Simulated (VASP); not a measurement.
# CdGeAs2: convergence with the speed settings and number of MPI ranks

Aim: find what the speed settings and number of MPI ranks change for CdGeAs2, and what they cost. The series runs use PBE. The speed settings tried: KPAR = 1, NCORE = 1; KPAR = 1, NCORE = 2; KPAR = 1, NCORE = 8; KPAR = 2, NCORE = 1; KPAR = 2, NCORE = 4; KPAR = 8, NCORE = 1; LREAL = Auto; NSIM = 1; NSIM = 8; ALGO = Fast; ISYM = 0; PREC = Normal; LPLANE = .FALSE.. The number of MPI ranks tried: 1 ranks; 2 ranks; 4 ranks; 8 ranks. The start is a computed cell from the Materials Project.

Calculated with VASP 6.6.1; PBE; plane waves and PAW (Cd, Ge_d, As).

### Step 1. Starting point

It takes space group I-42d (No. 122, tetragonal). The conventional cell has a = 5.978 Å, b = 5.978 Å, c = 11.329 Å, α = 90.00°, β = 90.00°, γ = 90.00°. Cd has 4 As at 2.65 Å nearest. Nearest to Ge lie 4 As at 2.45 Å. Nearest to As lie 2 Ge at 2.45 Å and 2 Cd at 2.65 Å. Farther neighbours are not listed.

### Step 2. Speed settings: KPAR = 1, NCORE = 1

KPAR splits the ranks over k-points and NCORE shares a band among ranks; these and NSIM or LPLANE change the time, not the physics, while LREAL, PREC, ALGO and ISYM can move both. PBE, the usual starting point, adds the gradient of the density.

Input file INCAR:

```
SYSTEM = CdGeAs2
PREC = Accurate
ENCUT = 410
EDIFF = 1E-06
NELM = 100
ISMEAR = -1
SIGMA = 0.05
LREAL = .FALSE.
ALGO = Normal
GGA = PE
NBANDS = 44
LORBIT = 11
LWAVE = .FALSE.
LCHARG = .FALSE.
KPAR = 1
NCORE = 1
ISIF = 2
```

Input file POSCAR:

```
CdGeAs2
1.0
   -2.9888745628      2.9888745628      5.6642966801
    2.9888745628     -2.9888745628      5.6642966801
    2.9888745628      2.9888745628     -5.6642966801
Cd Ge As
2 2 4
Direct
    0.2500000000      0.7500000000      0.5000000000
    0.5000000000      0.5000000000      0.0000000000
    0.0000000000      0.0000000000      0.0000000000
    0.7500000000      0.2500000000      0.5000000000
    0.8750000000      0.3462175700      0.9712175700
    0.6537824300      0.6250000000      0.5287824300
    0.3750000000      0.9037824300      0.0287824300
    0.0962175700      0.1250000000      0.4712175700
```

Input file KPOINTS:

```
Automatic mesh
0
Gamma
6 6 6
0 0 0
```

PAW data sets: Cd, Ge_d and As (PBE family, release 64).

Command:

```bash
$ mpirun -np 8 vasp_std
```

Log:

```text
[banner, memory and clock lines left out]
running    8 mpi-ranks, on    1 nodes
 distrk:  each k-point on    8 cores,    1 groups
 distr:  one band on    1 cores,    8 groups

 POSCAR found type information on POSCAR CdGeAs
 POSCAR found :  3 types and       8 ions
|                                                                             |
|           W    W    AA    RRRRR   N    N  II  N    N   GGGG   !!!           |
|           W    W   A  A   R    R  NN   N  II  NN   N  G    G  !!!           |
|           W    W  A    A  R    R  N N  N  II  N N  N  G       !!!           |
|           W WW W  AAAAAA  RRRRR   N  N N  II  N  N N  G  GGG   !            |
|           WW  WW  A    A  R   R   N   NN  II  N   NN  G    G                |
|           W    W  A    A  R    R  N    N  II  N    N   GGGG   !!!           |
|                                                                             |
|     For optimal performance we recommend to set                             |
|       NCORE = 2 up to number-of-cores-per-socket                            |
|     NCORE specifies how many cores store one orbital (NPAR=cpu/NCORE).      |
|     This setting can greatly improve the performance of VASP for DFT.       |
|     The default, NCORE=1 might be grossly inefficient on modern             |
|     multi-core architectures or massively parallel machines. Do your        |
|     Unfortunately you need to use the default for GW and RPA                |
|     calculations (for HF NCORE is supported but not extensively tested      |
|     yet).                                                                   |
|                                                                             |

 LDA part: xc-table for (Slater+PW92), standard interpolation
|                                                                             |
|           W    W    AA    RRRRR   N    N  II  N    N   GGGG   !!!           |
|           W    W   A  A   R    R  NN   N  II  NN   N  G    G  !!!           |
|           W    W  A    A  R    R  N N  N  II  N N  N  G       !!!           |
|           W WW W  AAAAAA  RRRRR   N  N N  II  N  N N  G  GGG   !            |
|           WW  WW  A    A  R   R   N   NN  II  N   NN  G    G                |
|           W    W  A    A  R    R  N    N  II  N    N   GGGG   !!!           |
|                                                                             |
|     The number of bands has been changed from the values supplied in        |
|     The orbitals not found in the WAVECAR file will be initialized with     |
|     random numbers, which is usually adequate. For correlated               |
|     calculations, however, you should redo the groundstate calculation.     |
|     I found NBANDS = 44. Now, NBANDS = 48.                                  |
|                                                                             |

 POSCAR, INCAR and KPOINTS ok, starting setup
 FFT: planning ... GRIDC
 FFT: planning ... GRID_SOFT
 FFT: planning ... GRID
 WAVECAR not read
 entering main loop
       N       E                     dE             d eps       ncg     rms          rms(c)
DAV:   1     0.630218368371E+03    0.63022E+03   -0.28793E+04  3696   0.214E+03
DAV:   2     0.647159696060E+02   -0.56550E+03   -0.54132E+03  2880   0.705E+02
DAV:   3    -0.255709298745E+02   -0.90287E+02   -0.89059E+02  3384   0.156E+02
DAV:   4    -0.306648038063E+02   -0.50939E+01   -0.50813E+01  3368   0.436E+01
DAV:   5    -0.307713551957E+02   -0.10655E+00   -0.10653E+00  3304   0.634E+00    0.855E+00
DAV:   6    -0.299692364795E+02    0.80212E+00   -0.14340E+00  3400   0.949E+00    0.669E+00
DAV:   7    -0.298919415045E+02    0.77295E-01   -0.72507E-01  3352   0.331E+00    0.251E+00
DAV:   8    -0.298906749550E+02    0.12665E-02   -0.85755E-02  3296   0.217E+00    0.529E-01
DAV:   9    -0.298913880154E+02   -0.71306E-03   -0.11787E-02  3256   0.103E+00    0.114E-01
DAV:  10    -0.298912840656E+02    0.10395E-03   -0.18487E-03  3264   0.361E-01    0.580E-02
DAV:  11    -0.298914839421E+02   -0.19988E-03   -0.64450E-04  3280   0.112E-01    0.289E-02
DAV:  12    -0.298914666109E+02    0.17331E-04   -0.10858E-04  3032   0.798E-02    0.187E-02
DAV:  13    -0.298914727817E+02   -0.61708E-05   -0.14639E-05  3008   0.279E-02    0.754E-03
DAV:  14    -0.298914711633E+02    0.16184E-05   -0.59535E-06  3112   0.202E-02    0.819E-04
DAV:  15    -0.298914712513E+02   -0.87992E-07   -0.10847E-06  2024   0.471E-03
   1 F= -.29891471E+02 E0= -.29890898E+02  d E =-.114744E-02
```

Run time: 87 s. Hardware: 8 MPI ranks of AMD EPYC 7R43, shared host; peak memory 1.4 GiB.

The logs omit lines about the potential files and the build; timing stands in the text.

Parts of OUTCAR (step 2):

```text
ion  position               nearest neighbor table
   1  0.250  0.750  0.500-   7 2.65   6 2.65   8 2.65   5 2.65
   2  0.500  0.500  0.000-   6 2.65   5 2.65   7 2.65   8 2.65
   3  0.000  0.000  0.000-   6 2.45   5 2.45   7 2.45   8 2.45
   4  0.750  0.250  0.500-   7 2.45   6 2.45   5 2.45   8 2.45
   5  0.875  0.346  0.971-   3 2.45   4 2.45   1 2.65   2 2.65
   6  0.654  0.625  0.529-   3 2.45   4 2.45   1 2.65   2 2.65
   7  0.375  0.904  0.029-   4 2.45   3 2.45   2 2.65   1 2.65
   8  0.096  0.125  0.471-   3 2.45   4 2.45   2 2.65   1 2.65

  LATTYP: Found a body centered tetragonal cell.
 ALAT       =     5.9777491256
 C/A-ratio  =     1.8951269319

 Subroutine GETGRP returns: Found  8 space group operations
 (whereof  4 operations were pure point group operations)

The static configuration has the point symmetry S_4 .
 The point group associated with its full space group is D_2d.

 Found     30 irreducible k-points:

   k-points           NKPTS =     30   k-points in BZ     NKDIM =     30   number of bands    NBANDS=     48

   dimension x,y,z NGX =    48 NGY =   48 NGZ =   48
   dimension x,y,z NGXF=    96 NGYF=   96 NGZF=   96

   ENCUT  =  410.0 eV  30.13 Ry    5.49 a.u.  11.67 11.67 11.67*2*pi/ulx,y,z

   NELECT =      72.0000    total number of electrons

 k-points in reciprocal lattice and weights: Automatic mesh
   0.00000000  0.00000000  0.00000000       0.005
   0.16666667 -0.00000000  0.00000000       0.037
   0.33333333 -0.00000000  0.00000000       0.037
   0.50000000 -0.00000000  0.00000000       0.019
   0.16666667  0.16666667  0.00000000       0.037
   0.33333333  0.16666667  0.00000000       0.074
   0.50000000  0.16666667  0.00000000       0.074
  -0.33333333  0.16666667 -0.00000000       0.074
  -0.16666667  0.16666667  0.00000000       0.019
[...]
-0.33333333 -0.33333333  0.33333333       0.009
   0.50000000  0.50000000  0.50000000       0.005

 average (electrostatic) potential at core
       1 -38.6374       2 -38.6374       3 -76.5869       4 -76.5869       5 -51.4369
       6 -51.4369       7 -51.4369       8 -51.4369

 E-fermi :   3.0116

 k-point     1 :       0.0000    0.0000    0.0000
  band No.  band energies     occupation
    ...
     33       0.8480      2.00000
     34       2.7437      1.99063
     35       2.8238      1.95437
     36       2.8238      1.95437
     37       3.0360      0.76057
     38       4.3039      0.00000
     39       4.7002      0.00000
     40       5.8508      0.00000
     41       5.8508      0.00000
     42       6.2860      0.00000
    ...

 k-point     2 :       0.1667   -0.0000    0.0000
  band No.  band energies     occupation
    ...
     32       0.8174      2.00000
     33       0.9649      2.00000
     34       1.4203      2.00000
     35       2.5090      1.99991
     36       2.8470      1.92833
     37       3.9831      0.00000
     38       4.7245      0.00000
     39       5.1101      0.00000
     40       5.5774      0.00000
     41       5.9116      0.00000
    ...

 k-point     3 :       0.3333   -0.0000    0.0000
  band No.  band energies     occupation
    ...
     32       0.1878      2.00000
     33       0.8241      2.00000
     34       1.4982      2.00000
     35       1.9413      2.00000
     36       2.5470      1.99982
     37       4.5576      0.00000
     38       4.9000      0.00000
     39       5.6317      0.00000
     40       5.9337      0.00000
     41       6.0592      0.00000
    ...

  Total        2.7450567      2.7450567      2.5961999      0.0000000      0.0000000      0.0000000
  in kB       21.7290397     21.7290397     20.5507343      0.0000000      0.0000000      0.0000000
  external PRESSURE =      21.3362712 kB  Pullay stress =       0.0000000 kB

  energy-cutoff  :      410.00
  volume of cell :      202.41
      direct lattice vectors                 reciprocal lattice vectors
    -2.988874563  2.988874563  5.664296680     0.000000000  0.167287047  0.088272212
     2.988874563 -2.988874563  5.664296680     0.167287047  0.000000000  0.088272212
     2.988874563  2.988874563 -5.664296680     0.167287047  0.167287047  0.000000000

 POSITION                                       TOTAL-FORCE (eV/Angst)
 -----------------------------------------------------------------------------------
      2.98887     -0.00000      2.83215        -0.000000      0.000000     -0.000000
      0.00000      0.00000      5.66430        -0.000000     -0.000000      0.000000
      0.00000      0.00000      0.00000        -0.000000     -0.000000      0.000000
     -0.00000      2.98887      2.83215        -0.000000      0.000000     -0.000000
      1.32238      4.48331      1.41607         0.130630     -0.000000     -0.000000
      1.49444      1.66649      4.24822        -0.000000     -0.130630      0.000000
      1.66649     -1.49444      7.08037        -0.130630     -0.000000      0.000000
      1.49444      1.32238     -1.41607        -0.000000      0.130630     -0.000000
 -----------------------------------------------------------------------------------
    total drift:                               -0.000006     -0.000006     -0.000001

  FREE ENERGIE OF THE ION-ELECTRON SYSTEM (eV)
  ---------------------------------------------------
  free  energy   TOTEN  =       -29.8914712513 eV

  energy  without entropy=      -29.8903238075  energy(sigma->0) =      -29.89089753

 total charge
# of ion       s       p       d       tot
------------------------------------------
    1        0.493   0.349   9.510  10.352
    2        0.493   0.349   9.510  10.352
    3        1.130   1.153  10.056  12.339
    4        1.130   1.153  10.056  12.339
    5        1.232   1.527   0.031   2.789
    6        1.232   1.527   0.031   2.789
    7        1.232   1.527   0.031   2.789
    8        1.232   1.527   0.031   2.789
--------------------------------------------------
tot          8.172   9.111  39.256  56.539

[... 3 further parts left out ...]
```

The gap is read on the k-mesh alone, so it is an upper bound where the band edges lie off the mesh. Spin-orbit coupling is off here; it would split degenerate levels, and it lifts a valence top of As and Ge p states by about 0.1 eV.

This step gave:

```
electronic steps               : 15
electrons                      : 72
bands                          : 48
irreducible k points           : 30
symmetry operations            : 8
free energy (TOTEN)            : -29.89 eV
energy at zero smearing        : -29.89 eV
Fermi energy                   : 3.012 eV
pressure                       : 2.134 GPa
metallic                       : no
valence top at k               : 0.1667, 0, 0
conduction bottom at k         : 0, 0, 0
least direct gap at k          : 0, 0, 0
gap on the k-mesh              : 0.1890 eV
least direct gap on the k-mesh : 0.2122 eV
```

The series starts at -3.7364 eV an atom and 2.13 GPa, after 15 cycles in 87 s.

### Step 3. Speed settings: KPAR = 1, NCORE = 2

INCAR: that of step 2 with these lines changed.

```diff
@@ -15,3 +15,3 @@
 KPAR = 1
-NCORE = 1
+NCORE = 2
 ISIF = 2
```

POSCAR is that of step 2.

KPOINTS is that of step 2.

Command:

```bash
$ mpirun -np 8 vasp_std
```

Log:

```text
[banner, memory and clock lines left out]
running    8 mpi-ranks, on    1 nodes
[...]
LDA part: xc-table for (Slater+PW92), standard interpolation
 POSCAR, INCAR and KPOINTS ok, starting setup
[...]
entering main loop
       N       E                     dE             d eps       ncg     rms          rms(c)
DAV:   1     0.635143650286E+03    0.63514E+03   -0.29325E+04  3364   0.232E+03
DAV:   2     0.672928070816E+02   -0.56785E+03   -0.55080E+03  2672   0.728E+02
DAV:   3    -0.254326964591E+02   -0.92726E+02   -0.91478E+02  2992   0.167E+02
DAV:   4    -0.306618972149E+02   -0.52292E+01   -0.52098E+01  3148   0.465E+01
[...]
DAV:  13    -0.298914747552E+02   -0.95482E-05   -0.19897E-05  2632   0.331E-02    0.113E-02
DAV:  14    -0.298914710975E+02    0.36577E-05   -0.15956E-05  2844   0.342E-02    0.830E-04
DAV:  15    -0.298914712449E+02   -0.14742E-06   -0.25670E-06  2468   0.697E-03
   1 F= -.29891471E+02 E0= -.29890898E+02  d E =-.114743E-02
```

Wall time 61 s (8 MPI ranks); peak memory 1.1 GiB.

OUTCAR, selected parts (step 3):

```text
  Total        2.7436701      2.7436701      2.5949678      0.0000000      0.0000000      0.0000000
  in kB       21.7180645     21.7180645     20.5409817      0.0000000      0.0000000      0.0000000
  external PRESSURE =      21.3257036 kB  Pullay stress =       0.0000000 kB

 POSITION                                       TOTAL-FORCE (eV/Angst)
 -----------------------------------------------------------------------------------
      2.98887     -0.00000      2.83215        -0.000000      0.000000      0.000000
      0.00000      0.00000      5.66430        -0.000000      0.000000     -0.000000
      0.00000      0.00000      0.00000        -0.000000      0.000000      0.000000
     -0.00000      2.98887      2.83215        -0.000000      0.000000      0.000000
      1.32238      4.48331      1.41607         0.130655      0.000000      0.000000
      1.49444      1.66649      4.24822        -0.000000     -0.130655     -0.000000
      1.66649     -1.49444      7.08037        -0.130655      0.000000     -0.000000
      1.49444      1.32238     -1.41607        -0.000000      0.130655      0.000000
 -----------------------------------------------------------------------------------
    total drift:                               -0.000006     -0.000006     -0.000001

  FREE ENERGIE OF THE ION-ELECTRON SYSTEM (eV)
  ---------------------------------------------------
  free  energy   TOTEN  =       -29.8914712449 eV

  energy  without entropy=      -29.8903238133  energy(sigma->0) =      -29.89089753

[... 1 part as in an earlier step ...]

[... 2 further parts left out ...]
[key lines of the parts left out:]
E-fermi :   3.0116
```

Against the first of the series the energy stays within 0.01 meV an atom and the pressure within 0.01 GPa, after 15 cycles in 61 s.

### Step 4. Speed settings: KPAR = 1, NCORE = 8

INCAR: that of step 3 with these lines changed.

```diff
@@ -15,3 +15,3 @@
 KPAR = 1
-NCORE = 2
+NCORE = 8
 ISIF = 2
```

POSCAR is that of step 3.

KPOINTS is that of step 3.

Command:

```bash
$ mpirun -np 8 vasp_std
```

Log:

```text
[banner, memory and clock lines left out]
running    8 mpi-ranks, on    1 nodes
[...]
[... a notice as in an earlier step ...]

 LDA part: xc-table for (Slater+PW92), standard interpolation
 POSCAR, INCAR and KPOINTS ok, starting setup
[...]
entering main loop
       N       E                     dE             d eps       ncg     rms          rms(c)
DAV:   1     0.635143650283E+03    0.63514E+03   -0.29325E+04  3364   0.232E+03
DAV:   2     0.672928070819E+02   -0.56785E+03   -0.55080E+03  2672   0.728E+02
[... 1 cycle as in an earlier step ...]
DAV:   4    -0.306618972150E+02   -0.52292E+01   -0.52098E+01  3148   0.465E+01
DAV:   5    -0.307706311130E+02   -0.10873E+00   -0.10865E+00  3076   0.680E+00    0.855E+00
DAV:   6    -0.299692148824E+02    0.80142E+00   -0.17380E+00  3036   0.104E+01    0.664E+00
DAV:   7    -0.298920545565E+02    0.77160E-01   -0.80466E-01  3184   0.360E+00    0.255E+00
[... 1 cycle as in an earlier step ...]
DAV:   9    -0.298914923707E+02   -0.54449E-03   -0.15922E-02  3048   0.125E+00    0.135E-01
[... 2 cycles as in an earlier step ...]
DAV:  12    -0.298914652071E+02    0.37421E-04   -0.19934E-04  2656   0.111E-01    0.191E-02
DAV:  13    -0.298914747552E+02   -0.95481E-05   -0.19897E-05  2632   0.331E-02    0.113E-02
[... 1 cycle as in an earlier step ...]
DAV:  15    -0.298914712449E+02   -0.14740E-06   -0.25670E-06  2468   0.697E-03
   1 F= -.29891471E+02 E0= -.29890898E+02  d E =-.114743E-02
```

Elapsed: 63 s, on 8 MPI ranks; peak memory 0.94 GiB; 8.2 min of CPU time.

From OUTCAR (step 4):

```text
  Total        2.7436701      2.7436701      2.5949678      0.0000000     -0.0000000      0.0000000
  in kB       21.7180644     21.7180644     20.5409819      0.0000000     -0.0000000      0.0000000
  external PRESSURE =      21.3257036 kB  Pullay stress =       0.0000000 kB

 POSITION                                       TOTAL-FORCE (eV/Angst)
 -----------------------------------------------------------------------------------
      2.98887     -0.00000      2.83215        -0.000000      0.000000      0.000000
      0.00000      0.00000      5.66430        -0.000000      0.000000      0.000000
      0.00000      0.00000      0.00000        -0.000000      0.000000      0.000000
     -0.00000      2.98887      2.83215        -0.000000      0.000000     -0.000000
      1.32238      4.48331      1.41607         0.130655      0.000000      0.000000
      1.49444      1.66649      4.24822        -0.000000     -0.130655     -0.000000
      1.66649     -1.49444      7.08037        -0.130655      0.000000     -0.000000
      1.49444      1.32238     -1.41607        -0.000000      0.130655      0.000000
 -----------------------------------------------------------------------------------
    total drift:                               -0.000006     -0.000006     -0.000001

  energy  without entropy=      -29.8903238132  energy(sigma->0) =      -29.89089753

[... 3 parts as in an earlier step ...]

[... 1 further part left out ...]
[key lines of the parts left out:]
E-fermi :   3.0116
```

Against the first of the series the energy stays within 0.01 meV an atom and the pressure within 0.01 GPa, after 15 cycles in 63 s.

[end of part 1 of 4]

[Lines on the potential files, build, host, timing and source positions are cut from VASP's logs without a mark.]

[Logs are printed without paths, hosts, clocks, repeated set-up lines and the standing remarks that a program may print on its own settings, such as how far it seeks lower states.]

[Hosts, paths, dates, database ids (printed as entryN), source tags and the programs' standing remarks are cut or masked in the printed files.]

[A measured line is paired with the nearest computed mode of its activity, which favours agreement.]

[In band tables of VASP the shares of atoms and orbitals are scaled to a sum of 1 inside the atoms' spheres.]
